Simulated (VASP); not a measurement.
VASP runs on RbBr (space group Fm-3m) share one base input (PBE GGA, plane waves, VASP's PBE PAW potentials (set 64)) and change the settings named in each case.

### INCAR
```
ALGO = Normal
EDIFF = 1E-6
ENCUT = 300
GGA = PE
ISIF = 2
ISMEAR = -1
LASPH = .TRUE.
LCHARG = .FALSE.
LMAXMIX = 4
LREAL = .FALSE.
LWAVE = .FALSE.
NELM = 100
PREC = Accurate
SIGMA = 0.05
SYSTEM = RbBr
```

### POSCAR
```
RbBr
1
    0.0000000000     3.4231180000     3.4231180000
    3.4231180000     0.0000000000     3.4231180000
    3.4231180000     3.4231180000     0.0000000000
Rb Br
1 1
Direct
  0.0000000000   0.0000000000   0.0000000000
  0.5000000000   0.5000000000   0.5000000000
```

### KPOINTS
```
K-points
0
gamma
 7 7 7
```

POTCAR, in this order: Rb_sv Br (PBE.64 set). Program: vasp_std.

| change | E(σ→0) (eV/atom) | pressure (GPa) |
|---|---|---|
| base run | -3.0478 | 1.04 |
| GGA = PS | -3.1779 | ___ |
| GGA_COMPAT = .FALSE., LNONCOLLINEAR = .TRUE., LSORBIT = .TRUE., MAGMOM = 0.0 0.0 0.0 0.0 0.0 0.0, program vasp_ncl | -3.0734 | 1.04 |
| KPOINTS 1×1×1 Γ-centred mesh | -1.6612 | 10.87 |

Problem. Some entries are withheld; supply them.

Solution. 
- GGA = PS, pressure (GPa): -0.01

Energies of different potentials or functionals have different zeros.  At 300 eV the pressure can carry a Pulay error.

Left out are runs that ran out of time, are held back, or changed the cell or the kind of run, fixed moments of cells without a moment, rows past the twelfth, gaps on odd meshes, pressures of charged cells and columns that move by less than the noise.

The structure comes from a computed database's RbBr entry; how it stands against other phases isn't given here. The cell was not relaxed at this level, its lattice was scaled by up to 2.5 %.
